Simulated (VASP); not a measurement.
Output of a VASP run:

**OSZICAR**
```
...
       N       E                     dE             d eps       ncg     rms          rms(c)
DAV:   1    -0.229426390327E+02   -0.12269E-02   -0.68723E-02   517   0.166E+00    0.285E-01
DAV:   2    -0.229419049130E+02    0.73412E-03   -0.33838E-03   517   0.436E-01    0.153E-01
DAV:   3    -0.229416874068E+02    0.21751E-03   -0.32872E-04   623   0.116E-01    0.797E-02
DAV:   4    -0.229415910357E+02    0.96371E-04   -0.21167E-04   601   0.879E-02    0.338E-02
DAV:   5    -0.229415846705E+02    0.63651E-05   -0.16403E-05   800   0.275E-02    0.321E-02
DAV:   6    -0.229415832102E+02    0.14603E-05   -0.37380E-06   510   0.134E-02    0.395E-03
DAV:   7    -0.229415832222E+02   -0.11929E-07   -0.30531E-07   269   0.392E-03
  13 F= -.22941583E+02 E0= -.22941583E+02  d E =-.170267E-03
       N       E                     dE             d eps       ncg     rms          rms(c)
DAV:   1    -0.229512069802E+02   -0.96238E-02   -0.61322E-01   517   0.496E+00    0.863E-01
DAV:   2    -0.229447593348E+02    0.64476E-02   -0.29908E-02   517   0.130E+00    0.464E-01
DAV:   3    -0.229428246077E+02    0.19347E-02   -0.28202E-03   631   0.340E-01    0.246E-01
DAV:   4    -0.229419313836E+02    0.89322E-03   -0.19667E-03   601   0.266E-01    0.965E-02
DAV:   5    -0.229418829273E+02    0.48456E-04   -0.15914E-04   800   0.850E-02    0.947E-02
DAV:   6    -0.229418822980E+02    0.62920E-06   -0.32440E-05   524   0.397E-02    0.139E-02
DAV:   7    -0.229418830800E+02   -0.78194E-06   -0.32578E-06   574   0.120E-02
  14 F= -.22941883E+02 E0= -.22941883E+02  d E =-.470125E-03
       N       E                     dE             d eps       ncg     rms          rms(c)
DAV:   1    -0.229776758493E+02   -0.35794E-01   -0.24137E+00   517   0.985E+00    0.175E+00
DAV:   2    -0.229531193882E+02    0.24556E-01   -0.11688E-01   517   0.257E+00    0.935E-01
DAV:   3    -0.229455584159E+02    0.75610E-02   -0.10350E-02   631   0.657E-01    0.516E-01
DAV:   4    -0.229418122535E+02    0.37462E-02   -0.82384E-03   601   0.539E-01    0.181E-01
DAV:   5    -0.229416228718E+02    0.18938E-03   -0.68850E-04   800   0.175E-01    0.184E-01
DAV:   6    -0.229416314923E+02   -0.86204E-05   -0.12761E-04   531   0.792E-02    0.326E-02
DAV:   7    -0.229416351076E+02   -0.36154E-05   -0.14854E-05   650   0.248E-02    0.178E-02
DAV:   8    -0.229416371262E+02   -0.20186E-05   -0.32872E-06   507   0.128E-02    0.105E-02
DAV:   9    -0.229416391461E+02   -0.20198E-05   -0.22823E-06   487   0.119E-02    0.251E-03
DAV:  10    -0.229416395301E+02   -0.38408E-06   -0.37597E-07   325   0.539E-03
  15 F= -.22941640E+02 E0= -.22941640E+02  d E =-.226575E-03
       N       E                     dE             d eps       ncg     rms          rms(c)
DAV:   1    -0.229589611878E+02   -0.17322E-01   -0.11088E+00   517   0.664E+00    0.111E+00
DAV:   2    -0.229469985811E+02    0.11963E-01   -0.55089E-02   517   0.175E+00    0.600E-01
DAV:   3    -0.229434634283E+02    0.35352E-02   -0.56706E-03   609   0.476E-01    0.301E-01
DAV:   4    -0.229420044721E+02    0.14590E-02   -0.31956E-03   622   0.342E-01    0.148E-01
DAV:   5    -0.229419133907E+02    0.91081E-04   -0.23650E-04   776   0.105E-01    0.131E-01
DAV:   6    -0.229419145387E+02   -0.11480E-05   -0.73215E-05   552   0.578E-02    0.118E-02
DAV:   7    -0.229419164664E+02   -0.19277E-05   -0.50695E-06   650   0.154E-02    0.116E-02
DAV:   8    -0.229419173165E+02   -0.85006E-06   -0.73194E-07   318   0.642E-03
  16 F= -.22941917E+02 E0= -.22941917E+02  d E =-.504361E-03
```

### OUTCAR
```
------------------------ aborting loop because EDIFF is reached ----------------------------------------
  FORCE on cell =-STRESS in cart. coord.  units (eV):
  Direction    XX          YY          ZZ          XY          YZ          ZX
  --------------------------------------------------------------------------------------
  Total        0.0037142      0.0037141      0.0237947      0.0000000      0.0000000     -0.0000000
  in kB        0.0744489      0.0744489      0.4769570      0.0000000      0.0000000     -0.0000000
  external PRESSURE =       0.2086183 kB  Pullay stress =       0.0000000 kB
  volume of cell :       79.93
      direct lattice vectors                 reciprocal lattice vectors
     1.825862360 -3.162486156  0.000000000     0.273843205 -0.158103459 -0.000000000
     1.825862360  3.162486156  0.000000000     0.273843205  0.158103459  0.000000000
    -0.000000000 -0.000000000  6.921257025    -0.000000000 -0.000000000  0.144482425
  FREE ENERGIE OF THE ION-ELECTRON SYSTEM (eV)
  ---------------------------------------------------
  free  energy   TOTEN  =       -22.9419173165 eV

  energy  without entropy=      -22.9419173165  energy(sigma->0) =      -22.94191732

 reached required accuracy - stopping structural energy minimisation
```
(Selected blocks of OUTCAR.)

**POSCAR**
```
HfS2
1
    1.8246077221    -3.1603130598    -0.0000000000
    1.8246077221     3.1603130598     0.0000000000
    0.0000000000    -0.0000000000     6.3753954871
Hf S
1 2
Direct
  0.0000000000   0.0000000000   0.0000000000
  0.3333330000   0.6666670000   0.2261998983
  0.6666670000   0.3333330000   0.7738001017
```

### Question
Write an INCAR and KPOINTS that could have produced this output.

### Answer
This is not unique; one that fits is the input of the run itself, PW91 GGA, plane waves, VASP's PBE PAW potentials (set 64).

INCAR:
```
! general
SYSTEM  = HfS2
PREC    = Accurate
ENCUT   = 520
LREAL   = .FALSE.
LASPH   = .TRUE.

! electronic loop
EDIFF   = 1E-6
NELM    = 100
ALGO    = Normal
LMAXMIX = 6

! smearing
ISMEAR  = 0
SIGMA   = 0.05

! functional
GGA     = 91

! ions
IBRION  = 2
NSW     = 60
ISIF    = 3
EDIFFG  = -0.02

! output
LWAVE   = .FALSE.
LCHARG  = .FALSE.
```

KPOINTS:
```
Regular mesh
0
Gamma
6 6 3
0 0 0
```

POTCAR, in this order: Hf_pv S (PBE.64 set). Program: vasp_std.

Energy and stress use the plane-wave basis of the starting cell. Without a dispersion term in the relaxation, distances and binding between the weakly bound layers, chains or molecules are unreliable, and so is what depends on them.

The compound is HfS2 in the 1T layered structure. This run relaxes it. Symmetry was kept, so distortions that lower it aren't found. The start is the result of an earlier pass.
